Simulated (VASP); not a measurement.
# LiOsF (P-6m2) in VASP: relaxation of cell and atoms with r2SCAN

Aim: the relaxation of cell and atoms of LiOsF with r2SCAN.

Everything below comes from runs of VASP 6.6.1. Logs are shortened: lines on timing, memory, paths and dates and some standing lists are left out, and cuts for length are marked.

**1. The crystal as given**

Symmetry: P-6m2, No. 187, hexagonal system. Conventional cell: a = 3.554 Å, b = 3.554 Å, c = 3.511 Å, α = 90.00°, β = 90.00°, γ = 120.00°. Li (site symmetry -6m2) is surrounded by 6 Os at 2.70 Å and 6 F at 2.70 Å. Around Os (site symmetry -6m2) lie 3 F at 2.05 Å. Around F (site symmetry -6m2) lie 3 Os at 2.05 Å.

The cell was built by a generator and needn't be a form met in nature.

**2. Relaxation of cell and atoms, r2SCAN**

Contents of INCAR:

```
PREC = Accurate
ENCUT = 600
EDIFF = 1E-6
ISMEAR = 0
SIGMA = 0.05
LREAL = False
LASPH = True
NELM = 60
ALGO = Normal
ISIF = 3
LWAVE = False
LCHARG = False
METAGGA = R2SCAN
LMIXTAU = True
IBRION = 2
NSW = 40
EDIFFG = -0.01
```

Contents of KPOINTS:

```
Automatic mesh
0
Gamma
  9 9 8
```

Contents of POSCAR:

```
LiOsF
1.0
    3.5535712300      0.0000000000      0.0000000000
   -1.7767856200      3.0774829600      0.0000000000
    0.0000000000      0.0000000000      3.5106558300
Li Os F
1 1 1
Direct
    0.0000000000      0.0000000000      0.0000000000
    0.3333333300      0.6666666700      0.5000000000
    0.6666666700      0.3333333300      0.5000000000
```

Potentials or basis: VASP PAW PBE potentials, release 64 (Li_sv, Os, F).

Run with:

```
cat potpaw_PBE.64/Li_sv/POTCAR potpaw_PBE.64/Os/POTCAR potpaw_PBE.64/F/POTCAR > POTCAR
mpirun -np 1 vasp_std > vasp.out
```

OUTCAR:

```text
PREC = Accurate
   ENCUT = 600
   EDIFF = 1E-6
   ISMEAR = 0
   LREAL = False
   LASPH = True
   NELM = 60
   ISIF = 3
   METAGGA = R2SCAN
   IBRION = 2
   NSW = 40
   EDIFFG = -0.01

 ion  position               nearest neighbor table
   1  0.000  0.000  0.000-   2 2.70   2 2.70   2 2.70   2 2.70   2 2.70   2 2.70
   2  0.333  0.667  0.500-   3 2.05   3 2.05   3 2.05   1 2.70   1 2.70   1 2.70   1 2.70   1 2.70
                             1 2.70
   3  0.667  0.333  0.500-   2 2.05   2 2.05   2 2.05

  LATTYP: Found a hexagonal cell.
 ALAT       =     3.5535712300
 C/A-ratio  =     0.9879233038

  Lattice vectors:

 A1 = (   3.5535712300,   0.0000000000,   0.0000000000)
 A2 = (  -1.7767856200,   3.0774829600,   0.0000000000)
 A3 = (   0.0000000000,   0.0000000000,   3.5106558300)

Analysis of symmetry for initial positions (statically):
=====================================================================
 Subroutine PRICEL returns:
 Original cell was already a primitive cell.

 Routine SETGRP: Setting up the symmetry group for a
 hexagonal supercell.

 Subroutine GETGRP returns: Found 12 space group operations
 (whereof 12 operations were pure point group operations)
 out of a pool of 24 trial point group operations.

The static configuration has the point symmetry D_3h.

Analysis of symmetry for dynamics (positions and initial velocities):
=====================================================================
 Subroutine PRICEL returns:
 Original cell was already a primitive cell.

 Routine SETGRP: Setting up the symmetry group for a
 hexagonal supercell.

 Subroutine GETGRP returns: Found 12 space group operations
 (whereof 12 operations were pure point group operations)
 out of a pool of 24 trial point group operations.

The dynamic configuration has the point symmetry D_3h.

 Subroutine INISYM returns: Found 12 space group operations
 (whereof 12 operations are pure point group operations),
 and found     1 'primitive' translations

----------------------------------------------------------------------------------------

                                     Primitive cell

  volume of cell :      38.3927

  direct lattice vectors                    reciprocal lattice vectors
     3.553571230  0.000000000  0.000000000     0.281407051  0.162470437  0.000000000
    -1.776785620  3.077482960  0.000000000     0.000000000  0.324940873  0.000000000
     0.000000000  0.000000000  3.510655830     0.000000000  0.000000000  0.284847062

  length of vectors
     3.553571230  3.553571233  3.510655830     0.324940873  0.324940873  0.284847062

  position of ions in fractional coordinates (direct lattice)
     0.000000000  0.000000000  0.000000000
     0.333333330  0.666666670  0.500000000
     0.666666670  0.333333330  0.500000000

  ion indices of the primitive-cell ions
   primitive index   ion index
                 1           1
                 2           2
                 3           3

----------------------------------------------------------------------------------------

 KPOINTS: Automatic mesh

Automatic generation of k-mesh.
 Grid dimensions read from file:
 generate k-points for:    9    9    8

 Generating k-lattice:

  Cartesian coordinates                     Fractional coordinates (reciprocal lattice)
     0.031267450  0.018052271  0.000000000     0.111111111 -0.000000000  0.000000000
     0.000000000  0.036104541  0.000000000     0.000000000  0.111111111  0.000000000
     0.000000000  0.000000000  0.035605883     0.000000000  0.000000000  0.125000000

  Length of vectors
     0.036104541  0.036104541  0.035605883

  Shift w.r.t. Gamma in fractional coordinates (k-lattice)
     0.000000000  0.000000000  0.000000000

 Subroutine IBZKPT returns following result:
 ===========================================

 Found     60 irreducible k-points:

 Following reciprocal coordinates:
            Coordinates               Weight
  0.000000  0.000000  0.000000      1.000000
  0.111111  0.000000  0.000000      6.000000
  0.222222  0.000000  0.000000      6.000000
  0.333333 -0.000000  0.000000      6.000000
  0.444444  0.000000  0.000000      6.000000
  0.111111  0.111111  0.000000      6.000000
[... 16 lines left out ...]
  0.333333  0.222222  0.125000     24.000000
  0.333333  0.333333  0.125000      4.000000
 [... further k-points ...]
   k-points           NKPTS =     60   k-points in BZ     NKDIM =     60   number of bands    NBANDS=     13
   number of dos      NEDOS =    301   number of ions     NIONS =      3
   total plane-waves  NPLWV =  21952
   dimension x,y,z NGX =    28 NGY =   28 NGZ =   28
   dimension x,y,z NGXF=    56 NGYF=   56 NGZF=   56
   ions per type =               1   1   1
   NGX,Y,Z   is equivalent  to a cutoff of  13.10, 13.10, 13.26 a.u.
   NGXF,Y,Z  is equivalent  to a cutoff of  26.20, 26.20, 26.52 a.u.
 SYSTEM =  unknown system
   PREC   = accura    normal or accurate (medium, high low for compatibility)
   ISTART =      0    job   : 0-new  1-cont  2-samecut
   ICHARG =      2    charge: 1-file 2-atom 10-const
   ISPIN  =      1    spin polarized calculation?
   LNONCOLLINEAR =      F non collinear calculations
   LSORBIT =      F    spin-orbit coupling
   LASPH  =      T    aspherical Exc in radial PAW
   ENCUT  =  600.0 eV  44.10 Ry    6.64 a.u.   7.10  7.10  7.01*2*pi/ulx,y,z
   NELM   =     60;   NELMIN=  2; NELMDL= -5     # of ELM steps
   EDIFF  = 0.1E-05   stopping-criterion for ELM
   LREAL  =      F    real-space projection
   EDIFFG = -.1E-01   stopping-criterion for IOM
   NSW    =     40    number of steps for IOM
   IBRION =      2    ionic relax: 0-MD 1-quasi-New 2-CG
   NFREE  =      1    steps in history (QN), initial steepest desc. (CG)
   ISIF   =      3    stress and relaxation
   ISYM   =      2    0-nonsym 1-usesym 2-fastsym
   POTIM  = 0.5000    time-step for ionic-motion
   TEBEG  =    0.0;   TEEND  =   0.0 temperature during run
   PSTRESS=    0.0 pullay stress
   NELECT =      18.0000    total number of electrons
   NUPDOWN=      -1.0000    fix difference up-down
   EMIN   =  10.00;   EMAX   =-10.00  energy-range for DOS
   EFERMI =   0.00;   METHOD = LEGACY
   ISMEAR =     0;   SIGMA  =   0.05  broadening in eV -4-tet -1-fermi 0-gaus
   EFERMI_NEDOS =   21; number of points for ismear=-14 and -15
   IALGO  =     38    algorithm
   IMIX   =      4    mixing-type and parameters
     AMIX     =   0.40;   BMIX     =  1.00
     AMIX_MAG =   1.60;   BMIX_MAG =  1.00
  volume/ion in A,a.u.               =      12.80        86.36
  Fermi-wavevector in a.u.,A,eV,Ry     =   1.271792  2.403338 22.006803  1.617454
  Thomas-Fermi vector in A             =   2.404706
   LORBIT       =      0    0 simple, 1 ext, 2 COOP (PROOUT), +10 PAW based schemes
   METAGGA = R2SCAN    functional components
   LHFCALC =     F    Hartree Fock is set to
   AEXX    =    0.0000 exact exchange contribution
   IVDW    =     0    specifies the selected vdW correction
   LEPSILON=     F    determine dielectric tensor
   LRPA    =     F    only Hartree local field effects (RPA)
 conjugate gradient relaxation of ions
 non-spin polarized calculation
 Gauss-broadening in eV      SIGMA  =   0.05
  energy-cutoff  :      600.00
  volume of cell :       38.39
 maximum number of plane-waves:      1310
   NGX = 15   NGY = 15   NGZ = 15

--------------------------------------- Ionic step        1  -------------------------------------------

 number of electron      18.0000002 magnetization

 Free energy of the ion-electron system (eV)
  ---------------------------------------------------
  ext. energy  EPLUGINS =         0.00000000
  ---------------------------------------------------
  free energy    TOTEN  =       -56.35230251 eV

  energy without entropy =      -56.34568550  energy(sigma->0) =      -56.34899401

------------------------ aborting loop because EDIFF is reached ----------------------------------------

  FORCE on cell =-STRESS in cart. coord.  units (eV):
  Direction    XX          YY          ZZ          XY          YZ          ZX
  --------------------------------------------------------------------------------------
  -------------------------------------------------------------------------------------
  Total        3.1886942      3.1886942     -0.1016115     -0.0000000      0.0000000     -0.0000000
  in kB      133.0682730    133.0682730     -4.2403772     -0.0000002      0.0000000     -0.0000000
  external PRESSURE =      87.2987230 kB  Pullay stress =       0.0000000 kB
[... 92 lines left out ...]
  FREE ENERGIE OF THE ION-ELECTRON SYSTEM (eV)
  ---------------------------------------------------
  free  energy   TOTEN  =       -56.4746324866 eV

  energy  without entropy=      -56.4658226835  energy(sigma->0) =      -56.47022759

[... ionic steps 4 to 26 ...]

--------------------------------------- Ionic step       27  -------------------------------------------

 number of electron      17.9999989 magnetization

------------------------ aborting loop because EDIFF is reached ----------------------------------------

  FORCE on cell =-STRESS in cart. coord.  units (eV):
  Direction    XX          YY          ZZ          XY          YZ          ZX
  --------------------------------------------------------------------------------------
  -------------------------------------------------------------------------------------
  Total        0.0715598      0.0715598      0.0599454     -0.0000000     -0.0000000      0.0000000
  in kB        3.1355043      3.1355043      2.6266013     -0.0000000     -0.0000000      0.0000000
  external PRESSURE =       2.9658699 kB  Pullay stress =       0.0000000 kB
[... 59 lines left out ...]
  energy  without entropy=      -57.8397919736  energy(sigma->0) =      -57.84288587

--------------------------------------- Ionic step       29  -------------------------------------------

 number of electron      17.9999988 magnetization

 Free energy of the ion-electron system (eV)
  ---------------------------------------------------
  ext. energy  EPLUGINS =         0.00000000
  ---------------------------------------------------
  free energy    TOTEN  =       -57.84603678 eV

  energy without entropy =      -57.83984194  energy(sigma->0) =      -57.84293936

 E-fermi :   3.9904     XC(G=0): -11.7314

 val. band max:        3.9871456605   @ k =   0.3333   0.1111   0.3750
 cond. band min:       3.9949007164   @ k =   0.4444   0.0000   0.3750
 fundamental gap:      0.0077550559
 Fermi energy:         3.9904281652

 k-point     1 :       0.0000    0.0000    0.0000
  band No.  band energies     occupation
      1     -42.8682      2.00000
      2     -21.1640      2.00000
      3      -2.9565      2.00000
      4      -2.7061      2.00000
      5      -2.7060      2.00000
      6       0.9115      2.00000
      7       0.9476      2.00000
      8       3.2556      2.00000
      9       3.2557      2.00000
     10       5.9805      0.00000
     11       5.9805      0.00000
     12       9.8407      0.00000
     13       9.8407      0.00000
[... 353 lines left out ...]
 k-point    24 :       0.3333    0.3333    0.1250
  band No.  band energies     occupation
      1     -42.8569      2.00000
      2     -21.0269      2.00000
      3      -3.0859      2.00000
      4      -2.2059      2.00000
      5      -1.4405      2.00000
      6       0.2328      2.00000
      7       1.7249      2.00000
      8       2.8559      2.00000
      9       4.2383      0.00000
     10       4.4687      0.00000
     11       4.6643      0.00000
     12       8.3432      0.00000
     13       9.1303      0.00000

 [... further k-points ...]
[... 5 lines left out ...]
  --------------------------------------------------------------------------------------
  -------------------------------------------------------------------------------------
  Total       -0.0265122     -0.0265122     -0.0183352      0.0000000      0.0000000      0.0000000
  in kB       -1.1577894     -1.1577894     -0.8006983      0.0000000      0.0000000      0.0000000
  external PRESSURE =      -1.0387590 kB  Pullay stress =       0.0000000 kB
[... 18 lines left out ...]
  FREE ENERGIE OF THE ION-ELECTRON SYSTEM (eV)
  ---------------------------------------------------
  free  energy   TOTEN  =       -57.8460367777 eV

  energy  without entropy=      -57.8398419408  energy(sigma->0) =      -57.84293936

 reached required accuracy - stopping structural energy minimisation
```

Run time: 22 min. Hardware: 1 thread of Intel Xeon 6975P-C (Granite Rapids), shared host; peak memory 0.22 GiB.

Results:

```
Free energy                            : -57.8460 eV
Relaxed volume                         : 12.23 Å³/atom
Relaxed cell                           : a = 4.194 Å, b = 4.194 Å, c = 2.409 Å, α = 90.00°, β = 90.00°, γ = 120.00°
Space group after relaxing (to 0.05 Å) : P-6m2 (No. 187)
Energy gained by relaxing              : 497.9 meV/atom
Ionic steps                            : 29
Pressure after relaxing                : -0.1 GPa
Band gap on the k mesh                 : none (metal or under the smearing width)
```

The path:
| step | energy change (eV) | largest force (eV/Å) | pressure (GPa) | volume (Å³) |
| --- | --- | --- | --- | --- |
| 1 | 0.0000 | 0.0000 | 8.73 | 38.39 |
| 2 | -0.1172 | 0.0000 | -3.72 | 42.36 |
| 3 | -0.1223 | 0.0000 | -1.90 | 41.58 |
| 4 | -0.1548 | 0.0000 | -1.77 | 41.02 |
| 5 | -0.2828 | 0.0000 | -0.82 | 39.28 |
| 6 | -0.8829 | 0.0000 | 4.12 | 35.35 |
| 7 | 7.1744 | 0.0000 | 171.61 | 25.66 |
| 8 | -0.9891 | 0.0000 | 5.78 | 34.75 |
| 9 | -0.7571 | 0.0000 | 40.92 | 30.48 |
| 10 | -1.1555 | 0.0000 | 11.03 | 33.55 |
| 11 | -1.1024 | 0.0000 | 27.84 | 31.46 |
| 12 | -1.2141 | 0.0000 | 16.63 | 32.70 |
| 13 | -1.2105 | 0.0000 | 19.53 | 32.33 |
| 14 | -1.2134 | 0.0000 | 19.84 | 32.30 |
| 15 | -1.2168 | 0.0000 | 20.76 | 32.23 |
| 16 | -1.2233 | 0.0000 | 20.43 | 32.27 |
| 17 | -1.2420 | 0.0000 | 19.57 | 32.42 |
| 18 | -1.2773 | 0.0000 | 17.82 | 32.70 |
| 19 | -1.3390 | 0.0000 | 14.47 | 33.28 |
| 20 | -1.4291 | 0.0000 | 8.49 | 34.45 |
| 21 | -1.4906 | 0.0000 | -1.24 | 36.87 |
| 22 | -1.4909 | 0.0000 | -0.66 | 36.70 |
| 23 | -1.4908 | 0.0000 | -0.33 | 36.61 |
| 24 | -1.4917 | 0.0000 | -0.22 | 36.60 |
| 25 | -1.4933 | 0.0000 | 0.10 | 36.58 |
| 26 | -1.4921 | 0.0000 | 0.82 | 36.53 |
| 27 | -1.4936 | 0.0000 | 0.30 | 36.57 |
| 28 | -1.4937 | 0.0000 | 0.21 | 36.60 |
| 29 | -1.4937 | 0.0000 | -0.10 | 36.69 |

Final structure:
```cif
data_structure
_symmetry_space_group_name_H-M 'P 1'
_symmetry_Int_Tables_number 1
_cell_length_a 4.1936
_cell_length_b 4.1936
_cell_length_c 2.4089
_cell_angle_alpha 90.000
_cell_angle_beta 90.000
_cell_angle_gamma 120.000
_cell_volume 36.69
loop_
_atom_site_label
_atom_site_type_symbol
_atom_site_fract_x
_atom_site_fract_y
_atom_site_fract_z
_atom_site_occupancy
Li1 Li 0.00000 0.00000 0.00000 1
Os1 Os 0.33333 0.66667 0.50000 1
F1 F 0.66667 0.33333 0.50000 1
```

Levels at points of the mesh, in eV from the Fermi level:
```
           k point  band 6  band 7  band 8  band 9  band 10  band 11  band 12  band 13
(0.00, 0.00, 0.00)   -3.08   -3.04   -0.73   -0.73     1.99     1.99     5.85     5.85
(0.00, 0.00, 0.50)   -4.17   -4.17   -0.97    0.69     0.69     4.25     7.12    10.13
```

Caveat: the cutoff is under 1.25 times the usual one of these potentials, so pressure, stress and relaxed cells hold a basis-set (Pulay) error; the PAW data sets were made with another functional, which shifts forces and pressure a little. The run has no spin-orbit coupling, so splittings on Os are missing.
